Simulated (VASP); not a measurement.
# SrP2Os2 (P-3m1) in VASP: further runs

Runs on SrP2Os2. Level: PBEsol. Tasks: single point.

Everything below comes from runs of VASP 6.6.1. Logs are shortened: lines on timing, memory, paths and dates and some standing lists are left out, and cuts for length are marked.

### 1 The cell of the first run

Symmetry: P-3m1, No. 164, trigonal system. The conventional cell has a = 3.890 Å, b = 3.890 Å, c = 7.068 Å, α = 90.00°, β = 90.00°, γ = 120.00°. Sr (site symmetry -3m) has 6 P at 3.07 Å and 6 Os at 3.45 Å and 6 Sr at 3.89 Å within 4.0 Å. Within 3.1 Å of P (site symmetry 3m) lie 4 Os at 2.31 to 2.34 Å and 3 Sr at 3.07 Å. Within 3.0 Å of Os (site symmetry 3m) lie 4 P at 2.31 to 2.34 Å and 3 Os at 2.89 Å.

### 2 Single point, PBEsol

INCAR

```
PREC     = Accurate       # precision mode
ENCUT    = 520            # plane-wave cutoff, eV
EDIFF    = 1E-6           # SCF threshold, eV
ISMEAR   = 0              # smearing method
SIGMA    = 0.1            # smearing width, eV
LREAL    = F              # projectors in reciprocal space
LASPH    = T              # aspherical terms in the spheres
NELM     = 100            # most SCF steps
ALGO     = Normal         # electronic algorithm
ISIF     = 2              # what is computed and relaxed
LWAVE    = F              # write WAVECAR
LCHARG   = F              # write CHGCAR
GGA      = PS             # functional
NBANDS   = 26             # bands
```

KPOINTS

```
regular mesh
0
Gamma
  6 6 4
```

POSCAR

```
SrP2Os2
1.0
    3.8897762836      0.0000000000      0.0000000000
   -1.9448881418      3.3686450766      0.0000000000
    0.0000000000      0.0000000000      7.0677767607
Sr P Os
1 2 2
Direct
    0.0000000000      0.0000000000      0.0000000000
    0.3333333333      0.6666666667      0.7029458672
    0.6666666667      0.3333333333      0.2970541328
    0.3333333333      0.6666666667      0.3711771797
    0.6666666667      0.3333333333      0.6288228203
```

Potentials or basis: VASP PAW PBE potentials, release 64 (Sr_sv, P, Os).

Command:

```
cat potpaw_PBE.64/Sr_sv/POTCAR potpaw_PBE.64/P/POTCAR potpaw_PBE.64/Os/POTCAR > POTCAR
mpirun -np 1 vasp_std > vasp.out
```

OUTCAR:

```text
PREC = Accurate
   ENCUT = 520
   EDIFF = 1E-6
   ISMEAR = 0
   LREAL = F
   LASPH = T
   NELM = 100
   ISIF = 2
   GGA = PS

 ion  position               nearest neighbor table
   1  0.000  0.000  0.000-   2 3.07   3 3.07   2 3.07   3 3.07   3 3.07   2 3.07   4 3.45   5 3.45
                             5 3.45   4 3.45   5 3.45   4 3.45
   2  0.333  0.667  0.703-   5 2.31   5 2.31   5 2.31   4 2.34   1 3.07   1 3.07   1 3.07
   3  0.667  0.333  0.297-   4 2.31   4 2.31   4 2.31   5 2.34   1 3.07   1 3.07   1 3.07
   4  0.333  0.667  0.371-   3 2.31   3 2.31   3 2.31   2 2.34   5 2.89   5 2.89   5 2.89   1 3.45
                             1 3.45   1 3.45
   5  0.667  0.333  0.629-   2 2.31   2 2.31   2 2.31   3 2.34   4 2.89   4 2.89   4 2.89   1 3.45
                             1 3.45   1 3.45

  LATTYP: Found a hexagonal cell.
 ALAT       =     3.8897762836
 C/A-ratio  =     1.8170136906

  Lattice vectors:

 A1 = (   3.8897762836,   0.0000000000,   0.0000000000)
 A2 = (  -1.9448881418,   3.3686450766,   0.0000000000)
 A3 = (   0.0000000000,   0.0000000000,   7.0677767607)

Analysis of symmetry for initial positions (statically):
=====================================================================
 Subroutine PRICEL returns:
 Original cell was already a primitive cell.

 Routine SETGRP: Setting up the symmetry group for a
 hexagonal supercell.

 Subroutine GETGRP returns: Found 12 space group operations
 (whereof 12 operations were pure point group operations)
 out of a pool of 24 trial point group operations.

The static configuration has the point symmetry D_3d.

Analysis of symmetry for dynamics (positions and initial velocities):
=====================================================================
 Subroutine PRICEL returns:
 Original cell was already a primitive cell.

 Routine SETGRP: Setting up the symmetry group for a
 hexagonal supercell.

 Subroutine GETGRP returns: Found 12 space group operations
 (whereof 12 operations were pure point group operations)
 out of a pool of 24 trial point group operations.

The dynamic configuration has the point symmetry D_3d.

 Subroutine INISYM returns: Found 12 space group operations
 (whereof 12 operations are pure point group operations),
 and found     1 'primitive' translations

----------------------------------------------------------------------------------------

                                     Primitive cell

  volume of cell :      92.6110

  direct lattice vectors                    reciprocal lattice vectors
     3.889776284  0.000000000  0.000000000     0.257084194  0.148427629  0.000000000
    -1.944888142  3.368645077  0.000000000     0.000000000  0.296855257  0.000000000
     0.000000000  0.000000000  7.067776761     0.000000000  0.000000000  0.141487208

  length of vectors
     3.889776284  3.889776284  7.067776761     0.296855257  0.296855257  0.141487208

  position of ions in fractional coordinates (direct lattice)
     0.000000000  0.000000000  0.000000000
     0.333333333  0.666666667  0.702945867
     0.666666667  0.333333333  0.297054133
     0.333333333  0.666666667  0.371177180
     0.666666667  0.333333333  0.628822820

  ion indices of the primitive-cell ions
   primitive index   ion index
                 1           1
                 2           2
                 3           3
                 4           4
                 5           5

----------------------------------------------------------------------------------------

 KPOINTS: regular mesh

Automatic generation of k-mesh.
 Grid dimensions read from file:
 generate k-points for:    6    6    4

 Generating k-lattice:

  Cartesian coordinates                     Fractional coordinates (reciprocal lattice)
     0.042847366  0.024737938  0.000000000     0.166666667  0.000000000  0.000000000
     0.000000000  0.049475876  0.000000000     0.000000000  0.166666667  0.000000000
     0.000000000  0.000000000  0.035371802     0.000000000  0.000000000  0.250000000

  Length of vectors
     0.049475876  0.049475876  0.035371802

  Shift w.r.t. Gamma in fractional coordinates (k-lattice)
     0.000000000  0.000000000  0.000000000

 Subroutine IBZKPT returns following result:
 ===========================================

 Found     24 irreducible k-points:

 Following reciprocal coordinates:
            Coordinates               Weight
  0.000000  0.000000  0.000000      1.000000
  0.166667 -0.000000  0.000000      6.000000
  0.333333 -0.000000  0.000000      6.000000
  0.500000  0.000000  0.000000      3.000000
  0.166667  0.166667  0.000000      6.000000
  0.333333  0.166667  0.000000     12.000000
[... 16 lines left out ...]
  0.333333  0.166667  0.500000     12.000000
  0.333333  0.333333  0.500000      2.000000
   k-points           NKPTS =     24   k-points in BZ     NKDIM =     24   number of bands    NBANDS=     26
   number of dos      NEDOS =    301   number of ions     NIONS =      5
[... 71 lines left out ...]

 k-point     1 :       0.0000    0.0000    0.0000
  band No.  band energies     occupation
      1     -28.3057      2.00000
      2     -10.5990      2.00000
      3     -10.2692      2.00000
      4     -10.2692      2.00000
      5      -6.6893      2.00000
      6      -5.1935      2.00000
[... 18 lines left out ...]
     25      10.4965      0.00000
     26      10.4965      0.00000

 k-point     2 :       0.1667   -0.0000    0.0000
  band No.  band energies     occupation
      1     -28.2961      2.00000
      2     -10.5556      2.00000
      3     -10.4078      2.00000
      4     -10.2963      2.00000
      5      -6.3668      2.00000
      6      -5.0828      2.00000
[... 18 lines left out ...]
     25      11.1711      0.00000
     26      11.4531      0.00000

 k-point     3 :       0.3333   -0.0000    0.0000
  band No.  band energies     occupation
      1     -28.2768      2.00000
      2     -10.6638      2.00000
      3     -10.4661      2.00000
      4     -10.3497      2.00000
      5      -5.6237      2.00000
      6      -4.8884      2.00000
[... 18 lines left out ...]
     25      12.1602      0.00000
     26      12.2603      0.00000

 k-point     4 :       0.5000    0.0000    0.0000
  band No.  band energies     occupation
      1     -28.2671      2.00000
      2     -10.7822      2.00000
      3     -10.4216      2.00000
      4     -10.3761      2.00000
      5      -5.1142      2.00000
      6      -4.8770      2.00000
[... 18 lines left out ...]
     25      12.1181      0.00000
     26      12.4995      0.00000

 k-point     5 :       0.1667    0.1667    0.0000
  band No.  band energies     occupation
      1     -28.2816      2.00000
      2     -10.5765      2.00000
      3     -10.4905      2.00000
      4     -10.3623      2.00000
      5      -5.8312      2.00000
      6      -4.9226      2.00000
[... 18 lines left out ...]
     25      11.8740      0.00000
     26      12.0160      0.00000

 k-point     6 :       0.3333    0.1667    0.0000
  band No.  band energies     occupation
      1     -28.2671      2.00000
      2     -10.7167      2.00000
      3     -10.4494      2.00000
      4     -10.4212      2.00000
      5      -5.1657      2.00000
      6      -4.8123      2.00000
[... 427 lines left out ...]
 k-point    21 :       0.5000    0.0000    0.5000
  band No.  band energies     occupation
      1     -28.2671      2.00000
      2     -10.7765      2.00000
      3     -10.4221      2.00000
      4     -10.3762      2.00000
      5      -5.2858      2.00000
      6      -4.6989      2.00000
[... 18 lines left out ...]
     25      11.5735      0.00000
     26      12.3590      0.00000

 k-point    22 :       0.1667    0.1667    0.5000
  band No.  band energies     occupation
      1     -28.2816      2.00000
      2     -10.5713      2.00000
      3     -10.5002      2.00000
      4     -10.3624      2.00000
      5      -5.7370      2.00000
      6      -5.0040      2.00000
[... 18 lines left out ...]
     25      11.3836      0.00000
     26      11.4259      0.00000

 k-point    23 :       0.3333    0.1667    0.5000
  band No.  band energies     occupation
      1     -28.2671      2.00000
      2     -10.7118      2.00000
      3     -10.4489      2.00000
      4     -10.4224      2.00000
      5      -5.2458      2.00000
      6      -4.7427      2.00000
[... 18 lines left out ...]
     25      12.0310      0.00000
     26      12.2593      0.00000

 k-point    24 :       0.3333    0.3333    0.5000
  band No.  band energies     occupation
      1     -28.2623      2.00000
      2     -10.6185      2.00000
      3     -10.6185      2.00000
      4     -10.4018      2.00000
      5      -4.8666      2.00000
      6      -4.8666      2.00000
[... 18 lines left out ...]
     25      12.0722      0.00000
     26      12.9706      0.00000

------------------------ aborting loop because EDIFF is reached ----------------------------------------

  FORCE on cell =-STRESS in cart. coord.  units (eV):
  Direction    XX          YY          ZZ          XY          YZ          ZX
  --------------------------------------------------------------------------------------
  -------------------------------------------------------------------------------------
  Total        0.4580881      0.4580881      0.3671381      0.0000000     -0.0000000      0.0000000
  in kB        7.9249567      7.9249567      6.3515143      0.0000000     -0.0000000      0.0000000
  external PRESSURE =       7.4004759 kB  Pullay stress =       0.0000000 kB

 VOLUME and BASIS-vectors are now :
 -----------------------------------------------------------------------------
  energy-cutoff  :      520.00
  volume of cell :       92.61
      direct lattice vectors                 reciprocal lattice vectors
     3.889776284  0.000000000  0.000000000     0.257084194  0.148427629  0.000000000
    -1.944888142  3.368645077  0.000000000     0.000000000  0.296855257  0.000000000
     0.000000000  0.000000000  7.067776761     0.000000000  0.000000000  0.141487208

 POSITION                                       TOTAL-FORCE (eV/Angst)
 -----------------------------------------------------------------------------------
      0.00000      0.00000      0.00000         0.000000     -0.000000     -0.000000
     -0.00000      2.24576      4.96826         0.000000     -0.000000      0.077444
      1.94489      1.12288      2.09951        -0.000000     -0.000000     -0.077444
     -0.00000      2.24576      2.62340        -0.000000     -0.000000     -0.042475
      1.94489      1.12288      4.44438         0.000000      0.000000      0.042475
 -----------------------------------------------------------------------------------
    total drift:                                0.000000     -0.000000     -0.000000

  FREE ENERGIE OF THE ION-ELECTRON SYSTEM (eV)
  ---------------------------------------------------
  free  energy   TOTEN  =       -40.3906381592 eV

  energy  without entropy=      -40.3743185971  energy(sigma->0) =      -40.38247838
```

It took 2.7 min on 1 thread of Intel Xeon 8259CL, shared host; peak memory 0.21 GiB.

What came out:

| Quantity | Value |
| --- | --- |
| Free energy | -40.3906 eV |
| Pressure | 0.7 GPa |
| Largest force | 0.077 eV/Å |
| Band gap on the k mesh | zero (bands 18 and 19 overlap by 2.32 eV) |

Forces on the atoms (eV/Å):
```
Sr   0.000  0.000  0.000
P    0.000  0.000  0.077
P    0.000  0.000 -0.077
Os   0.000  0.000 -0.042
Os   0.000  0.000  0.042
```

Caveat: the PAW data sets were made with another functional, which shifts forces and pressure a little; spin-orbit coupling is left out, which moves the levels of the heavy elements.

### 3 Single point, PBEsol

This run uses another cell than the first one, of 19.82 Å³/atom.

INCAR

```
PREC = Accurate ; ENCUT = 520
EDIFF = 1E-6 ; ISMEAR = 0
SIGMA = 0.1 ; LREAL = F
LASPH = T ; NELM = 80
ALGO = Normal ; ISIF = 2
LWAVE = F ; LCHARG = T
GGA = PS ; LELF = T
LVHAR = T ; NBANDS = 26
```

KPOINTS

```
Automatic mesh
0
Gamma
  6 6 4
```

POSCAR

```
SrP2Os2
1.0
    4.1782711037      0.0000000000      0.0000000000
   -2.0891355519      3.6184889197      0.0000000000
    0.0000000000      0.0000000000      6.5547538487
Sr P Os
1 2 2
Direct
    0.0000000000      0.0000000000      0.0000000000
    0.3333333333      0.6666666667      0.6444000000
    0.6666666667      0.3333333333      0.3556000000
    0.3333333333      0.6666666667      0.2599000000
    0.6666666667      0.3333333333      0.7401000000
```

Potentials or basis: VASP PAW PBE potentials, release 64 (Sr_sv, P, Os).

Command:

```
cat potpaw_PBE.64/Sr_sv/POTCAR potpaw_PBE.64/P/POTCAR potpaw_PBE.64/Os/POTCAR > POTCAR
mpirun -np 1 vasp_std > vasp.out
```

Run time: 2.1 min. Hardware: 1 thread of Intel Xeon 8259CL, shared host; peak memory 0.22 GiB.

Results (log left out):

| Quantity | Value |
| --- | --- |
| Free energy | -36.1118 eV |
| Pressure | -12.3 GPa |
| Largest force | 4.362 eV/Å |
| Band gap on the k mesh | zero (bands 18 and 19 overlap by 2.03 eV) |

Forces in eV/Å, atoms in the order of the input:
```
Sr   0.000  0.000  0.000
P    0.000  0.000  0.476
P    0.000  0.000 -0.476
Os   0.000  0.000  4.362
Os   0.000  0.000 -4.362
```

Stress tensor (GPa, compression positive):
```
-12.57   0.00   0.00
  0.00 -12.57   0.00
  0.00   0.00 -11.74
```

Levels at points of the mesh, in eV from the Fermi level:
```csv
k point,band 16,band 17,band 18,band 19,band 20,band 21
"(0.00, 0.00, 0.00)",-0.87,-0.87,0.83,1.20,1.20,2.21
"(0.50, 0.00, 0.00)",-1.38,-0.96,-0.73,0.19,0.55,0.78
"(0.00, 0.00, 0.50)",-1.36,0.27,1.60,1.96,2.73,2.73
"(0.50, 0.00, 0.50)",-1.09,-0.97,-0.74,-0.43,0.41,1.02
```

Caveat: the cell stands under tension; the PAW data sets were made with another functional, which shifts forces and pressure a little; spin-orbit coupling is left out, which moves the levels of the heavy elements.

### 4 Single point, PBEsol

INCAR

```
SYSTEM = SrP2Os2
PREC     = Accurate       ! precision mode
ENCUT    = 520            ! plane-wave cutoff, eV
EDIFF    = 1E-6           ! SCF threshold, eV
ISMEAR   = 0              ! smearing method
SIGMA    = 0.1            ! smearing width, eV
LREAL    = .False.        ! projectors in reciprocal space
LASPH    = .True.         ! aspherical terms in the spheres
NELM     = 60             ! most SCF steps
ALGO     = Normal         ! electronic algorithm
ISIF     = 2              ! what is computed and relaxed
LWAVE    = .False.        ! write WAVECAR
LCHARG   = .False.        ! write CHGCAR
GGA      = PS             ! functional
NBANDS   = 26             ! bands
```

KPOINTS

```
Automatic mesh
0
Gamma
  12 12 6
  0 0 0
```

POSCAR

```
SrP2Os2
1.0
    3.8952551654      0.0000000000      0.0000000000
   -1.9476275827      3.3733899275      0.0000000000
    0.0000000000      0.0000000000      7.0562088373
Sr P Os
1 2 2
Direct
    0.0000000000      0.0000000000      0.0000000000
    0.3333333333      0.6666666667      0.7014683987
    0.6666666667      0.3333333333      0.2985316013
    0.3333333333      0.6666666667      0.3698306492
    0.6666666667      0.3333333333      0.6301693508
```

Command:

```
cat potpaw_PBE.64/Sr_sv/POTCAR potpaw_PBE.64/P/POTCAR potpaw_PBE.64/Os/POTCAR > POTCAR
mpirun -np 1 vasp_std > vasp.out
```

Wall time 11 min (1 thread of Intel Xeon 8259CL, shared host); peak memory 0.36 GiB.

Results (log left out):

```yaml
Free_energy: -40.3872 eV
Pressure: 0.9 GPa
Largest_force: 0.093 eV/Å
Band_gap_on_the_k_mesh: zero (bands 18 and 19 overlap by 2.37 eV)
```

Forces in eV/Å, atoms in the order of the input:
```
Sr   0.000  0.000  0.000
P    0.000  0.000  0.093
P    0.000  0.000 -0.093
Os   0.000  0.000 -0.037
Os   0.000  0.000  0.037
```

Stress tensor (GPa, compression positive):
```
0.94 0.00 0.00
0.00 0.94 0.00
0.00 0.00 0.80
```

Levels at points of the mesh, in eV from the Fermi level:
```csv
k point,band 15,band 16,band 17,band 18,band 19,band 20,band 21,band 22
"(0.00, 0.00, 0.00)",-1.87,-0.44,-0.44,1.78,2.57,2.79,2.84,2.84
"(0.50, 0.00, 0.00)",-2.49,-1.37,-0.83,-0.71,-0.56,-0.48,1.11,2.79
"(0.00, 0.00, 0.50)",-1.52,-0.72,-0.72,0.68,2.37,2.37,3.29,3.78
"(0.50, 0.00, 0.50)",-2.21,-1.74,-1.16,-0.81,-0.49,0.16,1.97,3.09
```

Caveat: the PAW data sets were made with another functional, which shifts forces and pressure a little; spin-orbit coupling is left out, which moves the levels of the heavy elements.

### 5 The runs side by side

```csv
cell,k mesh,gap on the mesh (eV),pressure (GPa),largest force (eV/Å)
"a = 3.890, b = 3.890, c = 7.068 Å, angles 90.0, 90.0, 120.0°, 5 atoms, atomic positions A",6 × 6 × 4,none,0.7,0.08
"a = 4.178, b = 4.178, c = 6.555 Å, angles 90.0, 90.0, 120.0°, 5 atoms, atomic positions B",6 × 6 × 4,none,-12.3,4.36
"a = 3.895, b = 3.895, c = 7.056 Å, angles 90.0, 90.0, 120.0°, 5 atoms, atomic positions C",12 × 12 × 6,none,0.9,0.09
```

Alike in all rows: task single point; level PBEsol; potentials or basis VASP PAW PBE potentials, release 64 (Sr_sv, P, Os); no spin polarisation; cutoff (eV) 520; smearing gaussian 0.1 eV.

Caveats: the PAW data sets were made with another functional, which shifts forces and pressure a little; spin-orbit coupling is left out, which moves the levels of the heavy elements; the cell stands under tension (at least some runs).

Total energies depend on the potentials used, so only differences within one code and one set of settings carry meaning.
